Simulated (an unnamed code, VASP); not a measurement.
## W: VASP beside the unnamed code

Aim: how closely do two programs agree when they are given the same cell, functional and k mesh? The cell is taken from a series of runs on this material, whose earlier steps may have relaxed, scaled, displaced or heated it; both programs get it as it stands.

Calculated with the unnamed code; plane waves, with VASP 6.6.1 beside it; PBEsol.

### 1. Starting point

The cell holds 5 atoms: 5 W. Its edges and angles: a = 3.165 Å, b = 3.165 Å, c = 19.330 Å, α = 90.0°, β = 90.0°, γ = 90.0°. Vacuum lies along c.

### 2. The unnamed code: single point, PBEsol, pair 1

The unnamed code runs on its PAW soft_1 files.

With cell and atoms fixed, the geometry can't cause a difference; cores, projectors, grids and the points listed under the comparison can.

Input file input.yaml:

```yaml
crystal:
  lattice:
    - [3.165, 0.0, 0.0]
    - [0.0, 3.165, 0.0]
    - [0.0, 0.0, 19.33]
  atoms:
    - { symbol: W, position: [0.0, 0.0, 0.336265] }
    - { symbol: W, position: [0.5, 0.5, 0.418132] }
    - { symbol: W, position: [0.0, 0.0, 0.5] }
    - { symbol: W, position: [0.5, 0.5, 0.581868] }
    - { symbol: W, position: [0.0, 0.0, 0.663735] }
  periodic: [true, true, false]
kpoints:
  mp_grid: { grid: [6, 6, 1] }
hamiltonian:
  xc: pbesol
  pseudopotentials: { kind: paw, paw: { folder: soft_1 }, xc_functional: pbe }
scf:
  occupations: { method: gaussian, width: 0.1 }
output:
  forces: true
  stress: true
  eigenvalues: true
```

The run is started by

```
$ dft run input.yaml --threads 8 --pin off --max-ram 16384MiB --backend cpu --events-out ev --progress --plain --runs-dir out
```

Numbers of over 12 decimals in the logs are rounded to 6 here.

The log of the run:

```text
Warning: crystal.periodic: the lattice vector that does not repeat stood 0.000° off the slab's normal, 19.330 Å along it as the deck builds it. The run solves the slab on a vector along the normal, 36.460 Å long, with every atom where it was (on the deck's vector they left 13.00 Å outside them, and the widest stretch free of ions among them is 1.58 Å). A fractional position that the run reports is one of the run's ce [...]
crystal.periodic: the lattice vector that does not repeat stood 0.000° off the slab's normal, 19.330 Å along it as the deck builds it. The run solves the slab on a vector along the normal, 36.460 Å long, with every atom where it was (on the deck's vector they left 13.00 Å outside them, and the widest stretch free of ions among them is 1.58 Å). A fractional position that the run reports is one of the run's cell, which [...]
Engine: dft, aarch64-unknown-linux-gnu
Pseudopotentials: kind: paw
Pseudopotential: W, paw, valence charge 14, recommended cutoff 420 eV (normal), soft_1/W.paw
Functional definition: PBEsol
  exchange = pbesol_x
  correlation = pbesol_c
Crystal: 5 atoms, lattice volume = 365.228 Å³
Basis set: ecut = 420 eV, 7185 PW (Γ), exchange–correlation on 48×48×500 points (8 copies of the dense FFT grid, shifted against one another)
Bands: 42, of which v1, the nominal top of the filled ones, is band 35 counted from 1 (34 counted from 0)
Symmetry: 16 space group operations
Space group: P4/mmm (ITA 123), of the structure as read, at distance tolerance 7.1e-5 Å
k-points: 10 of 36
Non-local potential: W, projectors of the file, l = 0: 3, l = 1: 2, l = 2: 2, l = 3: 1
PAW form: soft (Blöchl's): semilocal exchange-correlation on the pseudo side does not see the compensation charge
PAW frozen core: W, regenerated for the run's functional, and the local potential with it (the file was generated under x = pbe(κ = 0.804, μ = 0.219515), c = pbe(β = 0.066725))
PAW one-centre angular grid: W, 590 points (default); XC on 64 Gauss nodes
Initial density: superposition of atomic densities (neutral atoms: chi_scale 0, normalization atom)
Initial wavefunctions: pseudopotential atomic-orbital guess
Functional: x = pbesol(κ = 0.804, μ = 0.123457), c = pbesol(β = 0.046)
SCF iter   1: F=—  HF=-51285.866535 eV  |F-HF|=—  |Δ(HF+E_count)|=         —  Δρ=3.77e-2  dr2=3.82e1  ethr=3.10e-3  ⟨swp⟩=12.5  Hψ=2793  notcnv=0
preconditioner: auto → LDOS  [metal: Δε(μ)=0.065 eV  Ē_g=4.859 eV  σ=0.100 eV  W_gap=0.33  n_scr=52 (ndim 8)  ℏωp=10.6 eV  f_vac=0.706  D(μ)=7.79/eV (n_scr^D=22)  β→1.0]
SCF iter   2: F=—  HF=-51282.501433 eV  |F-HF|=—  |Δ(HF+E_count)|=    3.37e0  Δρ=2.18e-2  dr2=2.80e0  ethr=3.10e-3  ⟨swp⟩=5.2  Hψ=1223  notcnv=0  defer=14
SCF iter   3: F=—  HF=-51282.102708 eV  |F-HF|=—  |Δ(HF+E_count)|=   3.99e-1  Δρ=6.46e-3  dr2=6.39e-1  ethr=3.10e-3  ⟨swp⟩=4.0  Hψ=1027  notcnv=0  defer=14
SCF iter   4: F=—  HF=-51281.999535 eV  |F-HF|=—  |Δ(HF+E_count)|=   1.03e-1  Δρ=2.02e-3  dr2=7.39e-2  ethr=9.13e-4  ⟨swp⟩=3.6  Hψ=777  notcnv=0  defer=10
SCF iter   5: F=—  HF=-51281.995026 eV  |F-HF|=—  |Δ(HF+E_count)|=   4.51e-3  Δρ=8.21e-4  dr2=5.13e-3  ethr=1.06e-4  ⟨swp⟩=3.4  Hψ=821  notcnv=0  defer=9
SCF iter   6: F=—  HF=-51281.994879 eV  |F-HF|=—  |Δ(HF+E_count)|=   1.47e-4  Δρ=2.17e-4  dr2=5.07e-4  ethr=7.33e-6  ⟨swp⟩=3.5  Hψ=808  notcnv=0  defer=9
SCF iter   7: F=—  HF=-51281.994969 eV  |F-HF|=—  |Δ(HF+E_count)|=   9.03e-5  Δρ=8.09e-5  dr2=6.82e-5  ethr=7.24e-7  ⟨swp⟩=3.5  Hψ=802  notcnv=0  defer=9
SCF iter   8: F=—  HF=-51281.995299 eV  |F-HF|=—  |Δ(HF+E_count)|=   3.30e-4  Δρ=2.39e-5  dr2=4.66e-6  ethr=9.74e-8  ⟨swp⟩=3.4  Hψ=727  notcnv=0  defer=9
SCF iter   9: F=—  HF=-51281.995303 eV  |F-HF|=—  |Δ(HF+E_count)|=   3.63e-6  Δρ=6.41e-6  dr2=3.61e-7  ethr=6.65e-9  ⟨swp⟩=3.6  Hψ=895  notcnv=0  defer=9
SCF iter  10: F=-51281.995303 eV  HF=-51281.995303 eV  |F-HF|=1.50e-7  |Δ(HF+E_count)|=   2.71e-7  Δρ=2.59e-6  dr2=4.58e-8  ethr=1.43e-10  ⟨swp⟩=20.4  Hψ=2865  notcnv=0
SCF 1 converged in 10 iterations: F = -51281.995303 eV  dr2 = 4.58e-8
  greatest PAW one-centre occupation: 0.999 electrons in one spin orbital (limit 2), on the W atom at site 3 (counted from 0), in its partial waves of l = 0
SCF converged after 10 iterations
Free energy (F): -51281.995303 eV
Harris-Foulkes:  -51281.995303 eV  (|F-HF|=1.50e-7)
Internal energy: -51281.966057 eV  (E = F + TS)
E sigma→0 (E₀):  -51281.980680 eV
Entropy (-TS):   -0.029246 eV (-5.849 meV/atom)
Fermi energy:    -4.259091 eV
--- Per-component energies (eV) ---
  E_band       = -2268.487825
  E_kinetic    = 2095.809857
  E_local      = -290098.099739  (includes V_loc(G=0)·N_el)
  E_nonlocal   = -111.604738
  E_hartree    = 143905.696899
  E_xc         = -1320.676063
  E_vxc        = -1144.006248  (∫ρ·V_xc dr)
  E_paw        = -42255.743654  (= ΣΔE_a)
  E_vpaw       = -821.891393  (= ΣTr[D̂ρ^β])
  E_aug_tail   = 0.000747  (compensation charges beyond the density's cutoff)
  E_ewald      = 136501.541345
  E_core_change = 1.109289  (= ΣΔE_core)
  E_smearing   = -0.029246  (= −TS)
  E_closure    = 0.000000  (closes the sum)
  Σ components = -51281.995303   (vs F -51281.995303, Δ=0.00e0)
--- Forces (eV/Å), atoms counted from 1 ---
  atom   1  W      0.00000000     0.00000000     1.81483378
  atom   2  W      0.00000000     0.00000000    -1.51481046
  atom   3  W      0.00000000    -0.00000000     0.00000000
  atom   4  W      0.00000000     0.00000000     1.51481046
  atom   5  W     -0.00000000     0.00000000    -1.81483378
  max |Σ_I F_I| component: 3.16e-30 eV/Å
--- 2D stress c σ (N/m, compression-positive) ---
      -17.201578       0.000000       0.000000
        0.000000     -17.201578       0.000000
        0.000000       0.000000       0.000000
  P = ½ c Tr σ = -17.2016 N/m
--- Band table (eV; the first three rows and the last of 10) ---
  k-point 0: bands = [... 31 lower, -4.9851, -4.9851, -4.6783, -4.5916, -4.5479, -4.1576, -4.1576, -3.9076, ... 3 higher]
  k-point 1: bands = [... 31 lower, -5.1120, -5.0154, -4.8099, -4.7838, -4.1568, -4.0115, -3.4457, -3.1487, ... 3 higher]
  k-point 2: bands = [... 31 lower, -5.5663, -5.1919, -5.0825, -5.0036, -3.8264, -3.8151, -3.6468, -3.0786, ... 3 higher]
  k-point 9: bands = [... 31 lower, -5.1626, -5.1626, -2.5245, -2.4815, -2.4815, -2.3383, -1.8995, -1.8995, ... 3 higher]
```

Wall time 2.1 s (8 threads of Arm Neoverse V1, shared host); peak memory 1 GiB.

Reading the cycles: dr2 is the Hartree energy of the density residual (eV), the measure of convergence; HF is the Harris–Foulkes estimate of the energy, which meets the free energy F at convergence.

### 3. VASP: single point, PBEsol, pair 1

The same cell, functional, mesh and smearing now go to VASP, with its own data sets.

Lines of VASP's logs that name or quote its potential files are left out.

Input file INCAR:

```
SYSTEM = W
PREC = Accurate
ENCUT = 520
EDIFF = 1E-06
NELM = 120
ISMEAR = 0
SIGMA = 0.1
LREAL = .FALSE.
ALGO = Normal
GGA = PS
NBANDS = 21
LASPH = .TRUE.
LORBIT = 11
LWAVE = .FALSE.
LCHARG = .FALSE.
ISIF = 2
LDIPOL = .TRUE.
IDIPOL = 3
DIPOL = 0.5 0.5 0.5
LVHAR = .TRUE.
GGA_COMPAT = .FALSE.
NELMDL = -8
KPAR = 2
```

Input file POSCAR:

```
W
1.0
    3.1650000000      0.0000000000      0.0000000000
    0.0000000000      3.1650000000      0.0000000000
    0.0000000000      0.0000000000     19.3300000000
W
5
Direct
    0.0000000000      0.0000000000      0.3362650000
    0.5000000000      0.5000000000      0.4181320000
    0.0000000000      0.0000000000      0.5000000000
    0.5000000000      0.5000000000      0.5818680000
    0.0000000000      0.0000000000      0.6637350000
```

Input file KPOINTS:

```
Automatic mesh
0
Gamma
6 6 1
0 0 0
```

PAW data sets: W (PBE family, release 64).

The run is started by

```
$ mpirun -np 2 vasp_std
```

The log of the run:

```text
[banner, memory and clock lines left out]
running    2 mpi-ranks, on    1 nodes
 distrk:  each k-point on    1 cores,    2 groups
 distr:  one band on    1 cores,    1 groups

 POSCAR found type information on POSCAR W
 POSCAR found :  1 types and       5 ions
|                                                                             |
|               ----> ADVICE to this user running VASP <----                  |
|                                                                             |
|     You enforced a specific xc type in the INCAR file but a different       |
|     [... a line on the potential file left out ...]
|     I HOPE YOU KNOW WHAT YOU ARE DOING!                                     |
|                                                                             |

 LDA part: xc-table for (Slater+PW92), standard interpolation
 POSCAR, INCAR and KPOINTS ok, starting setup
 FFT: planning ... GRIDC
 FFT: planning ... GRID_SOFT
 FFT: planning ... GRID
 WAVECAR not read
 entering main loop
       N       E                     dE             d eps       ncg     rms          rms(c)
DAV:   1     0.135395570026E+03    0.13540E+03   -0.11609E+04   420   0.115E+03
DAV:   2    -0.499259874009E+02   -0.18532E+03   -0.17437E+03   585   0.251E+02
DAV:   3    -0.676082869727E+02   -0.17682E+02   -0.16615E+02   558   0.698E+01
DAV:   4    -0.687945307265E+02   -0.11862E+01   -0.11336E+01   720   0.159E+01
DAV:   5    -0.688381425933E+02   -0.43612E-01   -0.42835E-01   659   0.256E+00
DAV:   6    -0.688404710515E+02   -0.23285E-02   -0.23032E-02   720   0.448E-01
DAV:   7    -0.688405828536E+02   -0.11180E-03   -0.11146E-03   675   0.837E-02
DAV:   8    -0.688405879723E+02   -0.51187E-05   -0.51137E-05   648   0.146E-02    0.411E+01
DAV:   9    -0.674878780831E+02    0.13527E+01   -0.42696E+01   678   0.254E+01    0.217E+01
DAV:  10    -0.786170151024E+02   -0.11129E+02   -0.15774E+02   682   0.580E+01    0.188E+01
DAV:  11    -0.632946927474E+02    0.15322E+02   -0.92695E+01   714   0.371E+01    0.459E+00
DAV:  12    -0.634727708658E+02   -0.17808E+00   -0.39630E+00   604   0.106E+01    0.341E+00
DAV:  13    -0.634109112548E+02    0.61860E-01   -0.33605E-01   702   0.303E+00    0.209E+00
DAV:  14    -0.634096670684E+02    0.12442E-02   -0.16468E-02   596   0.747E-01    0.184E+00
[...]
DAV:  19    -0.633894006814E+02    0.39602E-04   -0.64473E-04   656   0.161E-01    0.562E-02
DAV:  20    -0.633892971286E+02    0.10355E-03   -0.14922E-04   601   0.672E-02    0.308E-02
DAV:  21    -0.633892857223E+02    0.11406E-04   -0.68784E-05   704   0.369E-02    0.426E-02
DAV:  22    -0.633893405880E+02   -0.54866E-04   -0.15812E-04   691   0.649E-02    0.731E-03
DAV:  23    -0.633893981275E+02   -0.57540E-04   -0.14470E-05   552   0.220E-02    0.142E-02
DAV:  24    -0.633894232753E+02   -0.25148E-04   -0.25617E-06   433   0.723E-03    0.933E-03
DAV:  25    -0.633894277053E+02   -0.44300E-05   -0.36698E-06   505   0.928E-03    0.517E-03
DAV:  26    -0.633894285387E+02   -0.83332E-06   -0.89833E-07   339   0.536E-03
   1 F= -.63389429E+02 E0= -.63374823E+02  d E =-.292105E-01
```

Parts of OUTCAR (step 3):

```text
ion  position               nearest neighbor table
   1  0.000  0.000  0.336-   2 2.74   2 2.74   2 2.74   2 2.74   3 3.16
   2  0.500  0.500  0.418-   1 2.74   1 2.74   1 2.74   1 2.74   3 2.74   3 2.74   3 2.74   3 2.74
                             4 3.17
   3  0.000  0.000  0.500-   2 2.74   4 2.74   2 2.74   4 2.74   2 2.74   4 2.74   2 2.74   4 2.74
                             1 3.16   5 3.16
   4  0.500  0.500  0.582-   5 2.74   5 2.74   5 2.74   5 2.74   3 2.74   3 2.74   3 2.74   3 2.74
                             2 3.17
   5  0.000  0.000  0.664-   4 2.74   4 2.74   4 2.74   4 2.74   3 3.16

  LATTYP: Found a simple tetragonal cell.
 ALAT       =     3.1650000000
 C/A-ratio  =     6.1074249605

 Subroutine GETGRP returns: Found 16 space group operations
 (whereof 16 operations were pure point group operations)

The static configuration has the point symmetry D_4h.

 Found     10 irreducible k-points:

   k-points           NKPTS =     10   k-points in BZ     NKDIM =     10   number of bands    NBANDS=     21

   dimension x,y,z NGX =    24 NGY =   24 NGZ =  144
   dimension x,y,z NGXF=    48 NGYF=   48 NGZF=  288

   ENCUT  =  520.0 eV  38.22 Ry    6.18 a.u.   5.88  5.88 35.94*2*pi/ulx,y,z

   NELECT =      30.0000    total number of electrons

 k-points in reciprocal lattice and weights: Automatic mesh
   0.00000000  0.00000000  0.00000000       0.028
   0.16666667  0.00000000  0.00000000       0.111
   0.33333333  0.00000000  0.00000000       0.111
   0.50000000  0.00000000  0.00000000       0.056
   0.16666667  0.16666667  0.00000000       0.111
   0.33333333  0.16666667  0.00000000       0.222
   0.50000000  0.16666667  0.00000000       0.111
   0.33333333  0.33333333  0.00000000       0.111
   0.50000000  0.33333333  0.00000000       0.111
   0.50000000  0.50000000  0.00000000       0.028

 dipolmoment           0.000000      0.000000      0.000000 electrons x Angstroem

 average (electrostatic) potential at core
       1 -44.7245       2 -44.5415       3 -44.7465       4 -44.5415       5 -44.7245

 E-fermi :   0.6958

 k-point     1 :       0.0000    0.0000    0.0000
  band No.  band energies     occupation
    ...
     12      -0.0344      2.00000
     13      -0.0344      2.00000
     14       0.2699      2.00000
     15       0.3766      1.99999
     16       0.3965      1.99998
     17       0.7912      0.17701
     18       0.7912      0.17701
     19       1.0466      0.00000
     20       2.1914      0.00000
     21       2.4115      0.00000

 k-point     2 :       0.1667    0.0000    0.0000
  band No.  band energies     occupation
    ...
     11      -0.8563      2.00000
     12      -0.1614      2.00000
     13      -0.0651      2.00000
     14       0.1403      2.00000
     15       0.1708      2.00000
     16       0.7955      0.15829
     17       0.9425      0.00048
     18       1.4992      0.00000
     19       1.8039      0.00000
     20       1.8155      0.00000
    ...

 k-point     3 :       0.3333    0.0000    0.0000
  band No.  band energies     occupation
    ...
     11      -0.6416      2.00000
     12      -0.6078      2.00000
     13      -0.2338      2.00000
     14      -0.1271      2.00000
     15      -0.0538      2.00000
     16       1.1266      0.00000
     17       1.1472      0.00000
     18       1.3134      0.00000
     19       1.8558      0.00000
     20       1.8878      0.00000
    ...

  Total      -12.2615305    -12.2615305     -8.0067177      0.0000000      0.0000000      0.0000000
  in kB     -101.4555907   -101.4555907    -66.2499900      0.0000000      0.0000000      0.0000000
  external PRESSURE =     -89.7203904 kB  Pullay stress =       0.0000000 kB

  energy-cutoff  :      520.00
  volume of cell :      193.63
      direct lattice vectors                 reciprocal lattice vectors
     3.165000000  0.000000000  0.000000000     0.315955766  0.000000000  0.000000000
     0.000000000  3.165000000  0.000000000     0.000000000  0.315955766  0.000000000
     0.000000000  0.000000000 19.330000000     0.000000000  0.000000000  0.051733057

 POSITION                                       TOTAL-FORCE (eV/Angst)
 -----------------------------------------------------------------------------------
      0.00000      0.00000      6.50000        -0.000000     -0.000000      2.021998
      1.58250      1.58250      8.08249        -0.000000      0.000000     -1.526972
      0.00000      0.00000      9.66500        -0.000000      0.000000      0.000000
      1.58250      1.58250     11.24751         0.000000      0.000000      1.526972
      0.00000      0.00000     12.83000         0.000000     -0.000000     -2.021998
 -----------------------------------------------------------------------------------
    total drift:                                0.000000      0.000000      0.000000

  FREE ENERGIE OF THE ION-ELECTRON SYSTEM (eV)
  ---------------------------------------------------
  free  energy   TOTEN  =       -63.3894285387 eV

  energy  without entropy=      -63.3602180778  energy(sigma->0) =      -63.37482331

 vacuum level on the upper side and lower side of the slab         4.973         4.973

 total charge
# of ion       s       p       d       tot
------------------------------------------
    1        0.628   0.383   3.986   4.998
    2        0.672   0.686   4.167   5.526
    3        0.670   0.704   4.165   5.538
    4        0.672   0.686   4.167   5.526
    5        0.628   0.383   3.986   4.998
--------------------------------------------------
tot          3.269   2.843  20.472  26.584

[... 3 further parts left out ...]
```

The PAW data sets were made with PBE, which is usual practice but a small mismatch for other functionals. The data set W keeps the semicore shell frozen, which is cheaper and a little less accurate.

### 4. Side by side

Known differences besides the potentials themselves: the unnamed code cuts the interaction across the vacuum, VASP repeats the sheet with a dipole correction (LDIPOL); the data sets hold 70 valence electrons in the unnamed code (on its PAW soft_1 files) and 30 in VASP; the cutoff is 420 eV in the unnamed code and 520 eV in VASP; the unnamed code makes its cores anew for this functional, VASP keeps those of its PBE data sets. Total energies have different zeros and are not compared.

Forces (eV/Å; atoms numbered as in POSCAR):

```tsv
atom	unnamed code x, y, z	VASP x, y, z
W1	0.000, 0.000, 1.815	0.000, 0.000, 2.022
W2	0.000, 0.000, -1.515	0.000, 0.000, -1.527
W3	0.000, 0.000, 0.000	0.000, 0.000, 0.000
W4	0.000, 0.000, 1.515	0.000, 0.000, 1.527
W5	0.000, 0.000, -1.815	0.000, 0.000, -2.022
```

The forces differ by 76 meV/Å r.m.s., which is 8.2 % of the r.m.s. force of 0.925 eV/Å (both taken over all components). Where the cell holds vacuum, a pressure given here is an average over it and none of the material.

### 5. Other set-ups

Further runs change the set-up of one program: the unnamed code's method, potentials or start, or VASP's data sets, cutoff or form of LDA. The table gives that difference for each run.

```tsv
run	r.m.s. force difference (meV/Å)
as above	76
VASP with the data sets W_sv and a cutoff of 400 eV	12
```

### 6. The unnamed code: single point, PBEsol, pair 2

A single point takes one fixed geometry, so differences don't come from the geometry; what else differs is listed under the comparison. This pair takes another cell of the material, with 10 atoms against 5 for the pair before.

The cell is taken from a series of runs on this material, whose earlier steps may have relaxed, scaled, displaced or heated it; both programs get it as it stands.

Input file input.yaml:

```yaml
crystal:
  lattice:
    - [-3.0799851754, -3.0799851754, 0.0]
    - [-3.0799851754, 3.0799851754, 0.0]
    - [0.0, 0.0, -36.4599902]
  atoms:
    - { symbol: W, position: [1.0, 0.0, 0.8200805945] }
    - { symbol: W, position: [0.5, 0.5, 0.8200805945] }
    - { symbol: W, position: [0.0, 0.5, 0.7793861571] }
    - { symbol: W, position: [0.5, 0.0, 0.7793861571] }
    - { symbol: W, position: [0.5, 0.5, 0.7349149041] }
    - { symbol: W, position: [0.0, 0.0, 0.7349149041] }
    - { symbol: W, position: [0.0, 0.5, 0.6904436511] }
    - { symbol: W, position: [0.5, 0.0, 0.6904436511] }
    - { symbol: W, position: [1.0, 0.0, 0.6497492137] }
    - { symbol: W, position: [0.5, 0.5, 0.6497492137] }
  periodic: [true, true, false]
kpoints:
  mp_grid: { grid: [8, 8, 1] }
hamiltonian:
  xc: pbesol
  pseudopotentials: { kind: paw, paw: { folder: soft_1 }, xc_functional: pbe }
scf:
  occupations: { method: methfessel_paxton, width: 0.2 }
output:
  forces: true
  stress: true
  eigenvalues: true
```

The run is started by

```
$ dft run input.yaml --threads 8 --pin off --max-ram 16384MiB --backend cpu --events-out ev --progress --plain --runs-dir out
```

The log of the run:

```text
[...]
Crystal: 10 atoms, lattice volume = 691.741 Å³
Basis set: ecut = 420 eV, 13513 PW (Γ), exchange–correlation on 60×60×500 points (8 copies of the dense FFT grid, shifted against one another)
Bands: 84, of which v1, the nominal top of the filled ones, is band 70 counted from 1 (69 counted from 0)
Symmetry: 32 space group operations
[...]
k-points: 15 of 64
[...]
k-point 1: bands = [... 66 lower, -4.7062, -4.6325, -4.5800, -4.3006, -3.7733, -3.4254, -3.1469, -2.9017, ... 10 higher]
  k-point 2: bands = [... 66 lower, -4.8352, -4.6562, -4.4710, -4.0002, -3.8789, -3.5921, -3.5841, -3.5610, ... 10 higher]
  k-point 14: bands = [... 66 lower, -4.3797, -4.3797, -4.3437, -4.3437, -4.2886, -4.2886, -3.4356, -3.4356, ... 10 higher]
  ° read free of the cell's end (the report's vacuum.weakly_bound_levels)
[key lines of the parts left out:]
SCF converged after 10 iterations
Free energy (F): -102565.063284 eV
Fermi energy:    -4.312503 eV
P = ½ c Tr σ = 0.1860 N/m
```

Run time: 9.5 s. Hardware: 8 threads of Arm Neoverse V1, shared host; peak memory 2.6 GiB.

(Part 1 of 2 ends here.)

[Lines on the potential files, build, host, timing and source positions are cut from VASP's logs without a mark.]

[Logs are printed without paths, hosts, clocks, repeated set-up lines and the standing remarks that a program may print on its own settings, such as how far it seeks lower states.]

[Hosts, paths, dates, database ids (printed as entryN), source tags and the programs' standing remarks are cut or masked in the printed files.]

[VASP runs that did not converge can be left out without a line of their own.]
